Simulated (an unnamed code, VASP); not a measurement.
# OsAu (Au-Os-Os-Au stack, (100) layers) in two plane-wave programs, part 2 of 2

Wanted: the spread between two codes on one cell, functional and k mesh. The cell is taken from a series of runs on this material, whose earlier steps may have relaxed, scaled, displaced or heated it; both programs get it as it stands.

VASP 6.6.1 and the unnamed code.

So far: The structure; VASP: zone-centre phonons, LDA.

**3. The unnamed code: zone-centre phonons, LDA**

Level of this step: the unnamed code beside VASP: Kohn-Sham DFT, plane waves, LDA (unnamed code).

The unnamed code runs on its PAW soft_1 files.

The same cell, functional (in two slightly different forms), mesh and smearing now go to the unnamed code, which takes its cutoff from its data sets.

input.yaml

```yaml
crystal:
  lattice:
    - [2.72246169, 0.0, 0.0]
    - [0.0, 2.72246169, 0.0]
    - [0.0, 0.0, 35.2952772987]
  atoms:
    - { symbol: Au, position: [0.0, 0.0, 0.1545965085] }
    - { symbol: Os, position: [0.5, 0.5, 0.2134924009] }
    - { symbol: Os, position: [0.0, 0.0, 0.2610084752] }
    - { symbol: Au, position: [0.5, 0.5, 0.3199043676] }
  periodic: [true, true, false]
kpoints:
  mp_grid: { grid: [6, 6, 1] }
hamiltonian:
  xc: lda
  pseudopotentials: { kind: paw, paw: { folder: soft_1 }, xc_functional: pbe }
scf:
  occupations: { method: methfessel_paxton, width: 0.2 }
output:
  eigenvalues: true
phonons:
  method: dfpt
  qmesh: [2, 2, 1]
  temperatures: { t_max: 1000, t_step: 50 }
  qpath:
    path: [[0.0, 0.0, 0.0], [0.0, 0.5, 0.0], [0.5, 0.5, 0.0], [0.0, 0.0, 0.0]]
    npoints: 10
```

The run is started by

```console
> dft run input.yaml --threads 4 --pin off --max-ram 12288MiB --backend cpu --events-out ev --progress --plain --runs-dir out
```

Numbers of over 12 decimals in the logs are rounded to 6 here.

Output:

```text
Warning: crystal.symmetry: narrowed to the stabiliser of the run's FFT grids — unitary ops 16 → 8. A phonons.method: dfpt run fills in the rows of the dynamical matrix that it does not solve by its symmetry operations, which is exact only for operations that map its FFT grids onto themselves: filled in by any other, the frequencies could depend on the order in which like atoms are typed, or, by more than the grids' own error, on where the crystal sits among the grids' points. Excluded: 8 operations. The run can therefore solve more perturbations, solve them on more k-points, or both, and cost more. [rest of the remark cut]
Engine: dft, aarch64-unknown-linux-gnu
Pseudopotentials: kind: paw
Pseudopotential: Au, paw, valence charge 19, recommended cutoff 420 eV (normal), soft_1/Au.paw
Pseudopotential: Os, paw, valence charge 16, recommended cutoff 420 eV (normal), soft_1/Os.paw
Functional definition: SPW92
  exchange = slater_x
  correlation = pw_c
Crystal: 4 atoms, lattice volume = 261.601 Å³
Basis set: ecut = 420 eV, 5209 PW (Γ), exchange–correlation on 40×40×480 points (8 copies of the dense FFT grid, shifted against one another)
Bands: 42, of which v1, the nominal top of the filled ones, is band 35 counted from 1 (34 counted from 0)
Symmetry: 16 space group operations
k-points: 10 of 36 (irreducible under 8 space group operations)
Non-local potential: Au, projectors of the file, l = 0: 3, l = 1: 2, l = 2: 2, l = 3: 1
Non-local potential: Os, projectors of the file, l = 0: 3, l = 1: 2, l = 2: 2, l = 3: 1
PAW form: soft (Blöchl's): semilocal exchange-correlation on the pseudo side does not see the compensation charge
PAW frozen core: Au, regenerated for the run's functional, and the local potential with it (the file was generated under x = pbe(κ = 0.804, μ = 0.219515), c = pbe(β = 0.066725))
PAW frozen core: Os, regenerated for the run's functional, and the local potential with it (the file was generated under x = pbe(κ = 0.804, μ = 0.219515), c = pbe(β = 0.066725))
PAW one-centre angular grid: Au, 590 points (default); XC on 64 Gauss nodes
PAW one-centre angular grid: Os, 590 points (default); XC on 64 Gauss nodes
Initial density: superposition of atomic densities (neutral atoms: chi_scale 0, normalization atom)
Initial wavefunctions: pseudopotential atomic-orbital guess
Functional: x = slater, c = lda
SCF iter   1: F=—  HF=-47973.460135 eV  |F-HF|=—  |Δ(HF+E_count)|=         —  Δρ=6.22e-2  dr2=4.91e1  ethr=3.10e-3  ⟨swp⟩=15.0  Hψ=3150  notcnv=0
preconditioner: auto → LDOS  [insulator: Δε(μ)=0.147 eV  Ē_g=7.017 eV  σ=0.200 eV  W_gap=0.53  n_scr=24 (ndim 8)  ℏωp=14.2 eV  f_vac=0.730  D(μ)=4.04/eV (n_scr^D=18)  ε∞_Penn≈5.1  β→1.0]
SCF iter   2: F=—  HF=-47971.138212 eV  |F-HF|=—  |Δ(HF+E_count)|=    2.32e0  S|Δr|=    0.00e0  Δρ=4.44e-2  dr2=5.72e0  ethr=3.10e-3  ⟨swp⟩=4.9  Hψ=1376  notcnv=0  defer=10
SCF iter   3: F=—  HF=-47969.598036 eV  |F-HF|=—  |Δ(HF+E_count)|=    1.54e0  S|Δr|=    0.00e0  Δρ=1.23e-2  dr2=9.86e-1  ethr=3.10e-3  ⟨swp⟩=3.5  Hψ=1136  notcnv=0  defer=19
SCF iter   4: F=—  HF=-47969.490453 eV  |F-HF|=—  |Δ(HF+E_count)|=   1.08e-1  S|Δr|=    0.00e0  Δρ=5.38e-3  dr2=3.18e-1  ethr=1.41e-3  ⟨swp⟩=3.2  Hψ=955  notcnv=0  defer=19
SCF iter   5: F=—  HF=-47969.459104 eV  |F-HF|=—  |Δ(HF+E_count)|=   3.13e-2  S|Δr|=    0.00e0  Δρ=1.90e-3  dr2=2.81e-2  ethr=4.55e-4  ⟨swp⟩=2.4  Hψ=652  notcnv=0  defer=19
SCF iter   6: F=—  HF=-47969.458824 eV  |F-HF|=—  |Δ(HF+E_count)|=   2.80e-4  S|Δr|=    0.00e0  Δρ=5.15e-4  dr2=6.43e-4  ethr=4.02e-5  ⟨swp⟩=3.1  Hψ=890  notcnv=0  defer=19
SCF iter   7: F=—  HF=-47969.458727 eV  |F-HF|=—  |Δ(HF+E_count)|=   9.64e-5  S|Δr|=    0.00e0  Δρ=1.58e-4  dr2=4.26e-5  ethr=9.19e-7  ⟨swp⟩=3.8  Hψ=1053  notcnv=0  defer=19
SCF iter   8: F=—  HF=-47969.458728 eV  |F-HF|=—  |Δ(HF+E_count)|=   2.33e-7  S|Δr|=    0.00e0  Δρ=4.61e-5  dr2=2.48e-5  ethr=6.09e-8  ⟨swp⟩=3.7  Hψ=997  notcnv=0  defer=19
SCF iter   9: F=—  HF=-47969.458723 eV  |F-HF|=—  |Δ(HF+E_count)|=   4.33e-6  S|Δr|=    0.00e0  Δρ=2.12e-5  dr2=1.62e-6  ethr=3.55e-8  ⟨swp⟩=2.6  Hψ=715  notcnv=0  defer=19
SCF iter  10: F=—  HF=-47969.458604 eV  |F-HF|=—  |Δ(HF+E_count)|=   1.19e-4  S|Δr|=    0.00e0  Δρ=9.38e-6  dr2=1.91e-7  ethr=2.32e-9  ⟨swp⟩=3.3  Hψ=818  notcnv=0  defer=19
SCF iter  11: F=—  HF=-47969.458604 eV  |F-HF|=—  |Δ(HF+E_count)|=   6.13e-8  S|Δr|=    0.00e0  Δρ=2.23e-6  dr2=1.71e-8  ethr=2.73e-10  ⟨swp⟩=3.2  Hψ=941  notcnv=0  defer=19
SCF iter  12: F=—  HF=-47969.458604 eV  |F-HF|=—  |Δ(HF+E_count)|=   1.56e-8  S|Δr|=    0.00e0  Δρ=9.33e-7  dr2=3.28e-9  ethr=2.45e-11  ⟨swp⟩=3.9  Hψ=926  notcnv=0  defer=19
SCF iter  13: F=—  HF=-47969.458604 eV  |F-HF|=—  |Δ(HF+E_count)|=   4.13e-9  S|Δr|=    0.00e0  Δρ=2.32e-7  dr2=9.95e-11  ethr=4.68e-12  ⟨swp⟩=2.5  Hψ=780  notcnv=0  defer=19
SCF iter  14: F=-47969.458604 eV  HF=-47969.458604 eV  |F-HF|=9.75e-10  |Δ(HF+E_count)|=   1.76e-9  S|Δr|=    0.00e0  Δρ=4.27e-8  dr2=3.49e-12  ethr=1.00e-12  ⟨swp⟩=27.0  Hψ=4228  notcnv=0
SCF 1 converged in 14 iterations: F = -47969.458604 eV  dr2 = 3.49e-12
  greatest PAW one-centre occupation: 1.001 electrons in one spin orbital (limit 2), on the Au atom at site 3 (counted from 0), in its partial waves of l = 0
phonons: the bands overlap, so this run is a metal and interpolates without the dipole-dipole term. If the crystal is really an insulator or semiconductor, its LO-TO splitting is missing
NSCF: frozen V_eff on 10 k-points
WARN: eigensolver did not converge (k=0): 1 band(s) unlocked after 2 eigensolves, warm-restarted (20 sweeps on the last) at ethr=2.84e-12 eV (storage-precision floor; scheduled 1.00e-12 eV) (lowest unlocked band 41, counted from 0; max residual 9.94e-4 eV among the unlocked bands, 9.94e-4 eV over every band; other slots of this pass that fall short are told together in one closing line; warning suppressed until the next SCF loop or pass starts)
WARN: eigensolver did not converge in 6 slots of this pass, the one above among them; of largest residual over every band (k=0): 1 band(s) unlocked (lowest unlocked band 41, counted from 0; max residual 9.94e-4 eV among the unlocked bands, 9.94e-4 eV over every band); of lowest unlocked band (k=0): band 41
NSCF: frozen V_eff on 16 k-points
DFPT response loops at q = (0, 0, 0) (fractional): preconditioner auto → none (partly filled bands, converged f_vac=0.728); β = 0.50; Broyden in place of MSR1
NSCF: frozen V_eff on 32 k-points
DFPT response loops at q = (0, -0.5, 0) (fractional): mixed as the last ones told, above
NSCF: frozen V_eff on 32 k-points
DFPT response loops at q = (-0.5, -0.5, 0) (fractional): mixed as the last ones told, above
SCF converged after 14 iterations
Stability not checked: this state was not tested for a lower state beside it, because cold or Methfessel-Paxton smearing, or corrected tetrahedra, fill the levels in a way that the test cannot read (fill_not_monotonic; see scf.lower_state_search)
Free energy (F): -47969.458604 eV
Harris-Foulkes:  -47969.458604 eV  (|F-HF|=9.75e-10)
Internal energy: -47969.465832 eV  (E = F + TS)
E sigma→0 (E₀):  -47969.460411 eV
Entropy (-TS):   0.007228 eV (1.807 meV/atom)
Fermi energy:    -5.406276 eV
Step filling:    the computed levels leave a gap of 0.0773 eV = 0.4 smearing widths at the electron count; against every level under it full and every level over it empty, smearing changes F+E_penalty+E_count by +3.207 meV and its σ→0 estimate by +1.400 meV
--- Per-component energies (eV) ---
  E_band       = -2532.164236
  E_kinetic    = 2144.661306
  E_local      = -377237.059878  (includes V_loc(G=0)·N_el)
  E_nonlocal   = 617.182986
  E_hartree    = 187136.657850
  E_xc         = -893.682377
  E_vxc        = -1015.231572  (∫ρ·V_xc dr)
  E_paw        = -36459.986795  (= ΣΔE_a)
  E_vpaw       = -1315.037023  (= ΣTr[D̂ρ^β])
  E_aug_tail   = 0.003897  (compensation charges beyond the density's cutoff)
  E_ewald      = 176720.986041
  E_core_change = 1.771138  (= ΣΔE_core)
  E_smearing   = 0.007228  (= −TS)
  E_closure    = 0.000000  (closes the sum)
  Σ components = -47969.458604   (vs F -47969.458604, Δ=0.00e0)
--- Band table (eV; the first three rows and the last of 10) ---
  k-point 0: bands = [... 31 lower, -7.5002, -7.1130, -7.1130, -5.8052, -5.6830, -5.3922, -3.7058, -3.7058, ... 3 higher]
  k-point 1: bands = [... 31 lower, -7.9452, -7.5494, -7.1831, -6.2030, -5.6822, -5.1713, -4.2295, -3.6361, ... 3 higher]
  k-point 2: bands = [... 31 lower, -7.6473, -7.3302, -7.0727, -6.8904, -5.7964, -3.9454, -3.8924, -3.2162, ... 3 higher]
  k-point 9: bands = [... 31 lower, -5.5824, -4.3617, -4.3617, -2.3073, -2.3073, -2.2891, -2.2891, 1.1099, ... 3 higher]
--- Phonons (Γ-DFPT): 8 representative perturbations + reference (Σ response iterations 39) ---
  ASR residual: 6.745e-5 → 0.000e0 eV/Å²; symmetrization residual: 4.077e-5 eV/Å²
  The last average, over the group as it would stand without the narrowing to the FFT grids, took up to 3.162e-5 eV/Å² of the zone centre's force constants
  ASR residual per site (eV/Å²): 6.18e-5 6.74e-5 4.32e-5 4.10e-6
  Γ frequencies (cm⁻¹): 0.00 0.00 0.00 52.39 52.39 74.16 74.16 92.16 142.06 197.30 197.30 236.23
--- Phonons (arbitrary-q DFPT): 3 irreducible q on the 2×2×1 mesh ---
  q = [0.0000, 0.0000, 0.0000] (star 1, of the zone-centre solve; hermiticity 3.62e-6, symmetrization 9.49e-13, taken by the last average 1.40e-6): -0.00 0.00 0.00 52.39 52.39 74.16 74.16 92.16 142.06 197.30 197.30 236.23
  q = [0.0000, -0.5000, 0.0000] (star 2, 12 solved perturbations on 16 of 36 k-point pairs; hermiticity 9.00e-6, symmetrization 2.91e-9, taken by the last average 1.03e-6): 47.95 47.95 84.78 84.78 114.33 114.33 148.37 148.37 167.05 167.05 224.14 224.14
  q = [-0.5000, -0.5000, 0.0000] (star 1, 8 solved perturbations in 104 linear systems a pass and spin channel, the states on 16 of 36 k-point pairs; hermiticity 3.66e-6, symmetrization 1.75e-9, taken by the last average 1.12e-6): 101.96 101.96 150.01 150.01 150.26 150.26 159.35 159.35 164.88 164.88 237.69 237.69
  sum rule: each row above includes the acoustic sum rule's correction from the zone centre's row sums; it moved no ω² by more than (0.31 cm⁻¹)²
  mesh force constants: q→R imaginary residual 1.72e-17; ASR residual 6.745e-5 → 0.000e0 eV/Å²; symmetrization residual 7.105e-15 eV/Å²
  interpolated dispersion: 31 rows × 12 modes
  density of states and harmonic sums: on the 24×24×1 q-mesh, interpolated from the force constants of a 2×2×1 supercell (no non-analytic term)
  largest difference from the sums on the solved wave vectors: F 1.27e-1 eV, S 1.89e-4 and C_V 6.18e-5 eV/K
  zero-point energy: 0.099370 eV/cell   skipped modes (ω ≤ 0): 6, of them read as no rigid motion or as one in doubt: 3 (2.778e-2 modes/cell left out, lowest -7.15 cm⁻¹)   left out of the sums: 2.75e-3 of the cell's modes: C_V's classical limit lies that fraction below 3 k_B per atom; for a crystal, a wire or a layer, F and S can be off by more, and a phonons.interpolated_qmesh denser along its periods is the remedy for the sampling
```

Run time: 3.6 min. Hardware: 4 threads of Arm Neoverse V1, shared host; peak memory 1 GiB.

The column dr2 measures how far the density is from self-consistency, as an energy; F and HF (Harris–Foulkes) agree once it is small.

**4. Comparison**

Known differences besides the potentials themselves: the unnamed code cuts the interaction across the vacuum, VASP repeats the sheet without a dipole correction; VASP's run holds the zone centre alone; the data sets hold 70 valence electrons in the unnamed code (on its PAW soft_1 files) and 38 in VASP; the cutoff is 420 eV in the unnamed code and 600 eV in VASP; VASP's log shows a relativistic correction to its local exchange, the unnamed code's none. Total energies have different zeros and are not compared.

Compared:

```
                  quantity  unnamed  VASP  difference
optical mode 1 to 2 (cm⁻¹)    52.4   53.0     -1.16 %
optical mode 3 to 4 (cm⁻¹)    74.2   74.8     -0.90 %
     optical mode 5 (cm⁻¹)    92.2   92.8     -0.71 %
     optical mode 6 (cm⁻¹)   142.1  142.4     -0.23 %
optical mode 7 to 8 (cm⁻¹)   197.3  196.0     +0.64 %
     optical mode 9 (cm⁻¹)   236.2  235.4     +0.33 %
```

Modes are paired by rising frequency, not by their patterns, so a pair may set unlike modes beside each other; they are those without the splitting of longitudinal modes. Where the cell holds vacuum, a pressure given here is an average over it and none of the material.

**5. What came out**

| Quantity | Value |
| --- | --- |
| r.m.s. difference of the optical zone-centre modes, each program's sorted by frequency (zone-centre phonons, LDA) | 0.81 cm⁻¹ |
| difference in optical mode 1 to 2 (zone-centre phonons, LDA) | -1.2 % |

In words: The r.m.s. difference of the optical zone-centre modes, each program's sorted by frequency is 0.81 cm⁻¹ (zone-centre phonons, LDA). The data sets hold unlike numbers of valence electrons (70 in the unnamed code and 38 in VASP), so part of the differences may come from the potentials. Among the rows given in per cent, the largest difference of the zone-centre phonons, LDA pair is in optical mode 1 to 2, -1.2 %. Such differences can come from data sets, numerical settings and the points named under the comparisons, not from the functional's error against experiment.

[Lines on the potential files, build, host, timing and source positions are cut from VASP's logs without a mark.]

[Logs are printed without paths, hosts, clocks, repeated set-up lines and the standing remarks that a program may print on its own settings, such as how far it seeks lower states.]

[Hosts, paths, dates, database ids (printed as entryN), source tags and the programs' standing remarks are cut or masked in the printed files.]

[VASP runs that did not converge can be left out without a line of their own.]
